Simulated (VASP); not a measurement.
VASP runs on WI₂O₂ (space group Immm) share one base input (PBEsol GGA, plane waves, VASP's PBE PAW potentials (set 64)) and change the settings named in each case.

**POSCAR**
```
W(IO)2
1
   -1.8742000000     1.9524500000     8.3141500000
    1.8742000000    -1.9524500000     8.3141500000
    1.8742000000     1.9524500000    -8.3141500000
W I O
1 2 2
Direct
  0.0000000000   0.0000000000   0.0000000000
  0.1607200000   0.1607200000   0.0000000000
  0.8392800000   0.8392800000   0.0000000000
  0.5000000000   0.0000000000   0.5000000000
  0.0000000000   0.5000000000   0.5000000000
```

### INCAR
```
SYSTEM = W(IO)2
PREC = Accurate; ENCUT = 400; LREAL = .FALSE.
LASPH = .TRUE.
EDIFF = 1E-6; NELM = 100; ALGO = Normal
LMAXMIX = 6
ISMEAR = 0; SIGMA = 0.1
GGA = PS
ISIF = 2
LWAVE = .FALSE.; LCHARG = .FALSE.
```

### KPOINTS
```
Regular mesh
0
Gamma
  5 5 5
```

POTCAR, in this order: W_sv I O (PBE.64 set). Program: vasp_std.

```csv
change,E(σ→0) (eV/atom),pressure (GPa),largest force (eV/Å),−TS (eV)
base run,-6.7914,-2.52,0.276,-0.0051
"GGA removed, POTCAR W_sv I O (LDA.64 set)",-7.1600,-4.47,0.165,-0.0050
"GGA_COMPAT = .FALSE., LNONCOLLINEAR = .TRUE., LSORBIT = .TRUE., MAGMOM = 0.0 0.0 0.0 0.0 0.0 0.0 0.0 0.0 0.0 0.0 0.0 0.0 0.0 0.0 0.0, program vasp_ncl",-6.9949,-2.20,0.353,-0.0050
KPOINTS 6×6×6 Γ-centred mesh,-6.7870,-2.49,0.208,-0.0039
"LDAU = .TRUE., LDAUJ = 0 0 0, LDAUL = 2 -1 -1, LDAUTYPE = 2, LDAUU = 2.0 0 0",-6.3666,-1.83,0.327,-0.0051
```
 Energies of different potentials or functionals have different zeros.  Unless said otherwise, spin-orbit coupling is left out, though it shifts the bands of the heavy elements here. At 400 eV the pressure can carry a Pulay error. The largest force and −TS are not converged at 5×5×5: the 6×6×6 mesh alone takes the force from 0.276 to 0.208 eV/Å, a shift about as large as those with spin-orbit coupling or U, so the force changes in those rows can't be read as effects of the physics alone.

Left out are runs that ran out of time, are held back, or changed the cell or the kind of run, fixed moments of cells without a moment, rows past the twelfth, gaps on odd meshes, pressures of charged cells and columns that move by less than the noise.

The structure comes from a measured WI2O2 entry of the Crystallography Open Database, whose conditions weren't checked. The cell was not relaxed at this level, forces remain on its atoms.
